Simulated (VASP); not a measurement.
All values below come from optB88-vdW, VASP's PBE PAW potentials (set 64) (plane waves; VASP).

The input files of a VASP run:

POSCAR:
```
SrTe
6.6132270
  0.0000000000   0.4999999958   0.4999999958
  0.4999999958   0.0000000000   0.4999999958
  0.4999999958   0.4999999958   0.0000000000
Sr Te
1 1
direct
  0.0000000000   0.0000000000   0.0000000000
  0.5000000000   0.5000000000   0.5000000000
```

### INCAR
```
AGGAC = 0.0
ALGO = Normal
EDIFF = 1E-7
ENCUT = 520
GGA = BO
ISIF = 2
ISMEAR = 0
LASPH = .TRUE.
LCHARG = .FALSE.
LMAXMIX = 4
LREAL = .FALSE.
LUSE_VDW = .TRUE.
LWAVE = .FALSE.
NELM = 100
PARAM1 = 0.1833333333
PARAM2 = 0.22
PREC = Accurate
SIGMA = 0.05
SYSTEM = SrTe
```

### KPOINTS
```
Automatic mesh
0
Gamma
7 7 7
0 0 0
```

POTCAR, in this order: Sr_sv Te (PBE.64 set). Program: vasp_std.

The resulting files:

OUTCAR:
```
 ion  position               nearest neighbor table
   1  0.000  0.000  0.000-   2 3.31   2 3.31   2 3.31   2 3.31   2 3.31   2 3.31
   2  0.500  0.500  0.500-   1 3.31   1 3.31   1 3.31   1 3.31   1 3.31   1 3.31
  LATTYP: Found a face centered cubic cell.
 ALAT       =     6.6132269450
 Subroutine PRICEL returns:
 Original cell was already a primitive cell.
 Subroutine GETGRP returns: Found 48 space group operations
The static configuration has the point symmetry O_h .
The dynamic configuration has the point symmetry O_h .
 Subroutine INISYM returns: Found 48 space group operations
 Subroutine IBZKPT returns following result:
 Found     20 irreducible k-points:

 Following reciprocal coordinates:
            Coordinates               Weight
  0.000000  0.000000  0.000000      1.000000
  0.142857  0.000000  0.000000      8.000000
  0.285714  0.000000  0.000000      8.000000
  0.428571  0.000000  0.000000      8.000000
  0.142857  0.142857  0.000000      6.000000
  0.285714  0.142857  0.000000     24.000000
  0.428571  0.142857  0.000000     24.000000
 -0.428571  0.142857  0.000000     24.000000
 -0.285714  0.142857  0.000000     24.000000
 -0.142857  0.142857  0.000000     12.000000
  0.285714  0.285714  0.000000      6.000000
  0.428571  0.285714  0.000000     24.000000
 -0.428571  0.285714  0.000000     24.000000
 -0.285714  0.285714  0.000000     12.000000
  0.428571  0.428571  0.000000      6.000000
 -0.428571  0.428571  0.000000     12.000000
  0.428571  0.285714  0.142857     24.000000
 -0.428571  0.285714  0.142857     48.000000
 -0.428571  0.428571  0.142857     24.000000
 -0.285714  0.428571  0.142857     24.000000
   k-points           NKPTS =     20   k-points in BZ     NKDIM =     20   number of bands    NBANDS=     12
   number of dos      NEDOS =    301   number of ions     NIONS =      2
   total plane-waves  NPLWV =  46656
   dimension x,y,z NGX =    36 NGY =   36 NGZ =   36
...
```

File OSZICAR:
```
       N       E                     dE             d eps       ncg     rms          rms(c)
DAV:   1     0.765595531363E+02    0.76560E+02   -0.69742E+03   480   0.115E+03
DAV:   2     0.275338803622E+00   -0.76284E+02   -0.72694E+02   596   0.202E+02
DAV:   3    -0.408435225819E+01   -0.43597E+01   -0.43304E+01   644   0.454E+01
DAV:   4    -0.435271506397E+01   -0.26836E+00   -0.26816E+00   780   0.980E+00
DAV:   5    -0.435502704715E+01   -0.23120E-02   -0.23118E-02   616   0.104E+00    0.165E+01
DAV:   6    -0.421390950779E+01    0.14112E+00   -0.27055E-01   584   0.273E+00    0.997E+00
DAV:   7    -0.421291132023E+01    0.99819E-03   -0.27926E-01   684   0.314E+00    0.100E+00
DAV:   8    -0.421018121657E+01    0.27301E-02   -0.36175E-02   588   0.945E-01    0.283E-01
DAV:   9    -0.421045320798E+01   -0.27199E-03   -0.11833E-03   616   0.263E-01    0.739E-02
DAV:  10    -0.421059947270E+01   -0.14626E-03   -0.13603E-04   560   0.877E-02    0.253E-02
DAV:  11    -0.421062880248E+01   -0.29330E-04   -0.34871E-05   612   0.469E-02    0.257E-02
DAV:  12    -0.421062922449E+01   -0.42200E-06   -0.17512E-06   684   0.711E-03    0.745E-03
DAV:  13    -0.421062931301E+01   -0.88520E-07   -0.48656E-07   608   0.406E-03
   1 F= -.42106293E+01 E0= -.42106293E+01  d E =-.729074E-14
```

OUTCAR:
```
------------------------ aborting loop because EDIFF is reached ----------------------------------------
  FORCE on cell =-STRESS in cart. coord.  units (eV):
  Direction    XX          YY          ZZ          XY          YZ          ZX
  --------------------------------------------------------------------------------------
  Total        0.5144043      0.5144043      0.5144043      0.0000000      0.0000000     -0.0000000
  in kB       11.3981631     11.3981631     11.3981631      0.0000000      0.0000000     -0.0000000
  external PRESSURE =      11.3981631 kB  Pullay stress =       0.0000000 kB
  volume of cell :       72.31
      direct lattice vectors                 reciprocal lattice vectors
     0.000000000  3.306613473  3.306613473    -0.151212110  0.151212110  0.151212110
     3.306613473  0.000000000  3.306613473     0.151212110 -0.151212110  0.151212110
     3.306613473  3.306613473  0.000000000     0.151212110  0.151212110 -0.151212110
 POSITION                                       TOTAL-FORCE (eV/Angst)
 -----------------------------------------------------------------------------------
      0.00000      0.00000      0.00000        -0.000000     -0.000000     -0.000000
      3.30661      3.30661      3.30661         0.000000      0.000000      0.000000
 -----------------------------------------------------------------------------------
    total drift:                                0.000000      0.000000      0.000000
  FREE ENERGIE OF THE ION-ELECTRON SYSTEM (eV)
  ---------------------------------------------------
  free  energy   TOTEN  =        -4.2106293130 eV

  energy  without entropy=       -4.2106293130  energy(sigma->0) =       -4.21062931
```
(Selected blocks of OUTCAR.)

The compound is SrTe in the rock salt structure. This cell is one point of a volume scan, at 0.97 of the reference volume.
